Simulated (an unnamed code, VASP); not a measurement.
# PtC in two plane-wave programs

Wanted: the spread between two codes on one cell, functional and k mesh. The cell is generated by rule, not measured, and may not be a known phase. The cell is taken from a series of runs on this material, whose earlier steps may have relaxed, scaled, displaced or heated it; both programs get it as it stands.

Program: the unnamed code. Level of theory: plane waves, with VASP 6.6.1 beside it; PBEsol. Results are calculated unless marked as measured.

The structure was built from a prototype and need not be the compound's stable phase.

## (1) Set-up

Symmetry: Pm-3m, No. 221, cubic system. Conventional cell: a = 2.771 Å, b = 2.771 Å, c = 2.771 Å, α = 90.00°, β = 90.00°, γ = 90.00°. Pt has 8 C at 2.40 Å nearest. C has 8 Pt at 2.40 Å nearest. Farther neighbours are not listed.

Coordinates:

```cif
data_structure
_symmetry_space_group_name_H-M 'P 1'
_symmetry_Int_Tables_number 1
_cell_length_a 2.7712
_cell_length_b 2.7712
_cell_length_c 2.7712
_cell_angle_alpha 90.000
_cell_angle_beta 90.000
_cell_angle_gamma 90.000
_cell_volume 21.28
loop_
_atom_site_label
_atom_site_type_symbol
_atom_site_fract_x
_atom_site_fract_y
_atom_site_fract_z
_atom_site_occupancy
Pt1 Pt 0.00000 0.00000 0.00000 1
C2 C 0.50000 0.50000 0.50000 1
```

## (2) the unnamed code: zone-centre phonons, PBEsol

The unnamed code runs on its default PAW (the set named soft_2) files.

Second derivatives magnify differences that forces hide, and they need a tight electronic threshold.

Contents of input.yaml:

```yaml
crystal:
  lattice:
    - [2.7712460625, 0.0, 0.0]
    - [0.0, 2.7712460625, 0.0]
    - [0.0, 0.0, 2.7712460625]
  atoms:
    - { symbol: Pt, position: [0.0, 0.0, 0.0] }
    - { symbol: C, position: [0.5, 0.5, 0.5] }
kpoints:
  mp_grid: { grid: [16, 16, 16] }
hamiltonian:
  xc: pbesol
scf:
  occupations: { method: methfessel_paxton, width: 0.15 }
output:
  eigenvalues: true
phonons:
  method: dfpt
  qmesh: [4, 4, 4]
  temperatures: { t_max: 1000, t_step: 50 }
  qpath:
    path:
      - [[0.0, 0.0, 0.0], [0.0, 0.5, 0.0], [0.5, 0.5, 0.0], [0.0, 0.0, 0.0], [0.5, 0.5, 0.5], [0.0, 0.5, 0.0]]
      - [[0.5, 0.5, 0.5], [0.5, 0.5, 0.0]]
    npoints: 10
```

The run is started by

```
$ dft run input.yaml --threads 4 --pin off --max-ram 7168MiB --backend cpu --events-out ev --progress --plain --runs-dir out
```

Numbers of over 12 decimals in the logs are rounded to 6 here.

Log:

```text
Engine: dft, aarch64-unknown-linux-gnu
Pseudopotentials: kind: paw
Pseudopotential: Pt, paw, valence charge 18, recommended cutoff 420 eV (normal), Pt.paw
Pseudopotential: C, paw, valence charge 4, recommended cutoff 420 eV (normal), C.paw
Functional definition: PBEsol
  exchange = pbesol_x
  correlation = pbesol_c
Crystal: 2 atoms, lattice volume = 21.283 Å³
Basis set: ecut = 420 eV, 437 PW (Γ), exchange–correlation on 40×40×40 points (8 copies of the dense FFT grid, shifted against one another)
Bands: 15, of which v1, the nominal top of the filled ones, is band 11 counted from 1 (10 counted from 0)
Symmetry: 48 space group operations
k-points: 165 of 4096
Non-local potential: Pt, projectors of the file, l = 0: 3, l = 1: 2, l = 2: 2, l = 3: 1
Non-local potential: C, projectors of the file, l = 0: 2, l = 1: 2, l = 2: 1
PAW form: soft (Blöchl's): semilocal exchange-correlation on the pseudo side does not see the compensation charge
PAW frozen core: Pt, regenerated for the run's functional, and the local potential with it (the file was generated under x = pbe(κ = 0.804, μ = 0.219515), c = pbe(β = 0.066725))
PAW frozen core: C, regenerated for the run's functional, and the local potential with it (the file was generated under x = pbe(κ = 0.804, μ = 0.219515), c = pbe(β = 0.066725))
PAW one-centre angular grid: Pt, 590 points (default); XC on 64 Gauss nodes
PAW one-centre angular grid: C, 110 points (default); XC on 64 Gauss nodes
Initial density: superposition of atomic densities (neutral atoms: chi_scale 0, normalization atom), corrected by the library's trained network
Initial wavefunctions: pseudopotential atomic-orbital guess
Functional: x = pbesol(κ = 0.804, μ = 0.123457), c = pbesol(β = 0.046)
SCF iter   1: F=—  HF=-12626.658239 eV  |F-HF|=—  |Δ(HF+E_count)|=         —  Δρ=9.17e-3  dr2=9.78e-3  ethr=1.77e-3  ⟨swp⟩=4.7  Hψ=11153  notcnv=0
preconditioner: auto → none  [metal: Δε(μ)=0.004 eV  Ē_g=10.822 eV  σ=0.150 eV  W_gap=0.02  n_scr=6 (ndim 8)  ℏωp=30.1 eV  f_vac=0.000  D(μ)=1.29/eV (n_scr^D=18)  sad-step TF]
SCF iter   2: F=—  HF=-12626.656880 eV  |F-HF|=—  |Δ(HF+E_count)|=   1.36e-3  S|Δr|=    0.00e0  Δρ=5.23e-3  dr2=3.43e-3  ethr=4.44e-5  ⟨swp⟩=2.0  Hψ=4691  notcnv=0
SCF iter   3: F=—  HF=-12626.655889 eV  |F-HF|=—  |Δ(HF+E_count)|=   9.91e-4  S|Δr|=    0.00e0  Δρ=4.00e-4  dr2=2.38e-5  ethr=1.56e-5  ⟨swp⟩=2.0  Hψ=3530  notcnv=0
SCF iter   4: F=—  HF=-12626.655883 eV  |F-HF|=—  |Δ(HF+E_count)|=   6.31e-6  S|Δr|=    0.00e0  Δρ=8.14e-5  dr2=1.02e-6  ethr=1.08e-7  ⟨swp⟩=2.1  Hψ=3667  notcnv=0
SCF iter   5: F=—  HF=-12626.655883 eV  |F-HF|=—  |Δ(HF+E_count)|=   1.86e-7  S|Δr|=    0.00e0  Δρ=8.38e-6  dr2=7.12e-9  ethr=4.64e-9  ⟨swp⟩=2.0  Hψ=3982  notcnv=0
SCF iter   6: F=—  HF=-12626.655883 eV  |F-HF|=—  |Δ(HF+E_count)|=  5.66e-10  S|Δr|=    0.00e0  Δρ=7.06e-7  dr2=7.38e-11  ethr=3.24e-11  ⟨swp⟩=2.3  Hψ=4342  notcnv=0
SCF iter   7: F=-12626.655883 eV  HF=-12626.655883 eV  |F-HF|=3.64e-12  |Δ(HF+E_count)|=  9.09e-12  S|Δr|=    0.00e0  Δρ=4.17e-8  dr2=2.00e-13  ethr=1.00e-12  ⟨swp⟩=5.2  Hψ=9870  notcnv=0
SCF 1 converged in 7 iterations: F = -12626.655883 eV  dr2 = 2.00e-13
  greatest PAW one-centre occupation: 1.000 electrons in one spin orbital (limit 2), on the Pt atom at site 0 (counted from 0), in its partial waves of l = 0
Initial density: read from a saved state, or passed on in memory by an earlier SCF of this step, an earlier step, the calling program or the single point that the run made first
iter 1 solved again at ethr=6.14e-9 eV; its pass at ethr=3.10e-3 eV (dr2=1.35e-6 eV) is discarded
SCF iter   1: F=—  HF=-12626.655883 eV  |F-HF|=—  |Δ(HF+E_count)|=         —  Δρ=3.95e-7  dr2=4.83e-11  ethr=6.14e-9  ⟨swp⟩=3.3  Hψ=18875  notcnv=0
preconditioner: auto → none  [metal: Δε(μ)=0.001 eV  Ē_g=10.812 eV  σ=0.150 eV  W_gap=0.01  n_scr=6 (ndim 8)  ℏωp=30.1 eV  f_vac=0.000  D(μ)=1.27/eV (n_scr^D=18)]
SCF iter   2: F=—  HF=-12626.655883 eV  |F-HF|=—  |Δ(HF+E_count)|=   1.32e-8  S|Δr|=    0.00e0  Δρ=2.30e-7  dr2=1.62e-11  ethr=1.00e-12  ⟨swp⟩=2.7  Hψ=4595  notcnv=0
SCF iter   3: F=-12626.655883 eV  HF=-12626.655883 eV  |F-HF|=1.27e-11  |Δ(HF+E_count)|=  3.64e-12  S|Δr|=    0.00e0  Δρ=1.48e-7  dr2=6.75e-12  ethr=1.00e-12  ⟨swp⟩=2.9  Hψ=5730  notcnv=0
SCF 2 converged in 3 iterations: F = -12626.655883 eV  dr2 = 6.75e-12
phonons: the bands overlap, so this run is a metal and interpolates without the dipole-dipole term. If the crystal is really an insulator or semiconductor, its LO-TO splitting is missing
NSCF: frozen V_eff on 165 k-points
WARN: eigensolver did not converge in 2 slots of this pass, the one above among them; of largest residual over every band (k=9): 1 band(s) unlocked (lowest unlocked band 14, counted from 0; max residual 2.71e-6 eV among the unlocked bands, 2.71e-6 eV over every band); of lowest unlocked band (k=1): band 14
NSCF: frozen V_eff on 405 k-points
DFPT response loops at q = (0, 0, 0) (fractional): preconditioner auto → Kerker (q_TF=auto, 2.743 Å⁻¹) (partly filled bands, converged f_vac=0.000); β = 1.00, the filter's whole step (`scf.mixing.beta` (0.50) is not read by the response loops under this deck's `scf.mixing.preconditioner`; to damp them name `kerker` or `kerker_dos`, under which they read `scf.mixing.beta`, and type it under 1.00, their step now; both keys bind the ground state too); Broyden in place of MSR1
NSCF: frozen V_eff on 2592 k-points
DFPT response loops at q = (0, 0, 0.25) (fractional): mixed as the last ones told, above
NSCF: frozen V_eff on 1458 k-points
DFPT response loops at q = (0, 0, -0.5) (fractional): mixed as the last ones told, above
NSCF: frozen V_eff on 4608 k-points
DFPT response loops at q = (0, 0.25, 0.25) (fractional): mixed as the last ones told, above
NSCF: frozen V_eff on 2592 k-points
DFPT response loops at q = (0, 0.25, -0.5) (fractional): mixed as the last ones told, above
NSCF: frozen V_eff on 1458 k-points
DFPT response loops at q = (0, -0.5, -0.5) (fractional): mixed as the last ones told, above
NSCF: frozen V_eff on 4352 k-points
DFPT response loops at q = (0.25, 0.25, 0.25) (fractional): mixed as the last ones told, above
NSCF: frozen V_eff on 4608 k-points
DFPT response loops at q = (0.25, 0.25, -0.5) (fractional): mixed as the last ones told, above
NSCF: frozen V_eff on 2592 k-points
DFPT response loops at q = (0.25, -0.5, -0.5) (fractional): mixed as the last ones told, above
NSCF: frozen V_eff on 810 k-points
DFPT response loops at q = (-0.5, -0.5, -0.5) (fractional): mixed as the last ones told, above
SCF converged after 7 iterations
Stability not checked: this state was not tested for a lower state beside it, because cold or Methfessel-Paxton smearing, or corrected tetrahedra, fill the levels in a way that the test cannot read (fill_not_monotonic; see scf.lower_state_search)
Free energy (F): -12626.655883 eV
Harris-Foulkes:  -12626.655883 eV  (|F-HF|=3.64e-12)
Internal energy: -12626.657855 eV  (E = F + TS)
E sigma→0 (E₀):  -12626.656376 eV
Entropy (-TS):   0.001972 eV (0.986 meV/atom)
Fermi energy:    20.635853 eV
--- Per-component energies (eV) ---
  E_band       = -138.714589
  E_kinetic    = 718.792730
  E_local      = -1674.354255  (includes V_loc(G=0)·N_el)
  E_nonlocal   = 231.116714
  E_hartree    = 620.711833
  E_xc         = -306.713284
  E_vxc        = -360.016452  (∫ρ·V_xc dr)
  E_paw        = -9410.215440  (= ΣΔE_a)
  E_vpaw       = -295.677163  (= ΣTr[D̂ρ^β])
  E_aug_tail   = 0.000150  (compensation charges beyond the density's cutoff)
  E_ewald      = -2806.304384
  E_core_change = 0.308082  (= ΣΔE_core)
  E_smearing   = 0.001972  (= −TS)
  E_closure    = 0.000000  (closes the sum)
  Σ components = -12626.655883   (vs F -12626.655883, Δ=0.00e0)
--- Band table (eV; the first three rows and the last of 165) ---
  k-point 0: bands = [... 7 lower, 18.7888, 18.7888, 18.7888, 20.4175, 20.4175, 20.4175, 25.0119, 36.4094]
  k-point 1: bands = [... 7 lower, 18.4820, 18.4820, 18.7974, 20.1515, 20.7525, 20.7525, 25.2698, 36.0872]
  k-point 2: bands = [... 7 lower, 17.8992, 17.8992, 18.8220, 19.5781, 21.4195, 21.4195, 25.8621, 35.2988]
  k-point 164: bands = [... 7 lower, 12.6434, 20.4878, 20.4878, 24.6858, 24.6858, 24.6858, 26.0479, 26.0479]
--- Phonons (Γ-DFPT): 2 representative perturbations + reference (Σ response iterations 7) ---
  ASR residual: 3.272e-5 → 0.000e0 eV/Å²; symmetrization residual: 1.113e-6 eV/Å²
  ASR residual per site (eV/Å²): 3.27e-5 3.09e-6
  Γ frequencies (cm⁻¹): -273.79 -273.79 -273.79 0.00 0.00 0.00
--- Phonons (arbitrary-q DFPT): 10 irreducible q on the 4×4×4 mesh ---
  q = [0.0000, 0.0000, 0.0000] (star 1, of the zone-centre solve; hermiticity 7.13e-7, symmetrization 1.59e-12): -273.79 -273.79 -273.79 -0.00 -0.00 0.00
  q = [0.0000, 0.0000, 0.2500] (star 6, 4 solved perturbations in 4032 linear systems a pass and spin channel, the states on 1296 of 4096 k-point pairs; hermiticity 1.37e-7, symmetrization 2.30e-12): -255.99 -255.99 -111.47 12.63 12.63 160.95
  q = [0.0000, 0.0000, -0.5000] (star 3, 4 solved perturbations in 2268 linear systems a pass and spin channel, the states on 729 of 4096 k-point pairs; hermiticity 6.04e-9, symmetrization 3.31e-9): -244.11 -244.11 29.80 29.80 147.16 343.50
  q = [0.0000, 0.2500, 0.2500] (star 12, 4 solved perturbations in 7056 linear systems a pass and spin channel, the states on 2304 of 4096 k-point pairs; hermiticity 3.72e-7, symmetrization 1.19e-13): -246.49 -198.57 -107.03 -17.81 91.47 158.33
  q = [0.0000, 0.2500, -0.5000] (star 12, 6 solved perturbations on 1296 of 4096 k-point pairs; hermiticity 3.75e-7, symmetrization 2.54e-8): -260.52 -203.91 -9.64 82.76 136.97 229.58
  q = [0.0000, -0.5000, -0.5000] (star 3, 4 solved perturbations in 2268 linear systems a pass and spin channel, the states on 729 of 4096 k-point pairs; hermiticity 7.97e-7, symmetrization 6.50e-13): -278.21 -52.11 -13.74 -13.74 141.18 141.18
  q = [0.2500, 0.2500, 0.2500] (star 8, 2 solved perturbations on 2176 of 4096 k-point pairs; hermiticity 2.01e-7, symmetrization 1.68e-12): -177.00 -177.00 -132.36 75.95 75.95 112.60
  q = [0.2500, 0.2500, -0.5000] (star 12, 4 solved perturbations in 7056 linear systems a pass and spin channel, the states on 2304 of 4096 k-point pairs; hermiticity 1.66e-7, symmetrization 3.54e-9): -216.06 -172.83 64.28 68.04 126.70 204.28
  q = [0.2500, -0.5000, -0.5000] (star 6, 4 solved perturbations in 4032 linear systems a pass and spin channel, the states on 1296 of 4096 k-point pairs; hermiticity 3.98e-7, symmetrization 1.03e-9): -260.38 -185.80 -185.80 79.89 130.35 130.35
  q = [-0.5000, -0.5000, -0.5000] (star 1, 2 solved perturbations on 405 of 4096 k-point pairs; hermiticity 4.34e-10, symmetrization 2.17e-10): -70.57 -70.57 -70.57 147.82 147.82 147.82
  sum rule: each row above includes the acoustic sum rule's correction from the zone centre's row sums; it moved no ω² by more than (0.26 cm⁻¹)²
  mesh force constants: q→R imaginary residual 1.39e-18; ASR residual 3.272e-5 → 0.000e0 eV/Å²; symmetrization residual 5.329e-15 eV/Å²
  interpolated dispersion: 62 rows × 6 modes
  density of states and harmonic sums: on the 24×24×24 q-mesh, interpolated from the force constants of a 4×4×4 supercell (no non-analytic term)
  largest difference from the sums on the solved wave vectors: F 1.10e-1 eV, S 1.43e-4 and C_V 3.58e-5 eV/K
  zero-point energy: 0.021629 eV/cell   skipped modes (ω ≤ 0): 1248, of them read as no rigid motion or as one in doubt: 1245 (2.656e0 modes/cell left out, lowest -283.02 cm⁻¹)   left out of the sums: 4.43e-1 of the cell's modes: C_V's classical limit lies that fraction below 3 k_B per atom; for a crystal, a wire or a layer, F and S can be off by more, and a phonons.interpolated_qmesh denser along its periods is the remedy for the sampling
```

The job ended after 3.9 min (4 threads of Arm Neoverse V2, shared host; peak memory 2 GiB).

The column dr2 measures how far the density is from self-consistency, as an energy; F and HF (Harris–Foulkes) agree once it is small.

[end of part 1 of 2]

[Lines on the potential files, build, host, timing and source positions are cut from VASP's logs without a mark.]

[Logs are printed without paths, hosts, clocks, repeated set-up lines and the standing remarks that a program may print on its own settings, such as how far it seeks lower states.]

[Hosts, paths, dates, database ids (printed as entryN), source tags and the programs' standing remarks are cut or masked in the printed files.]

[VASP runs that did not converge can be left out without a line of their own.]
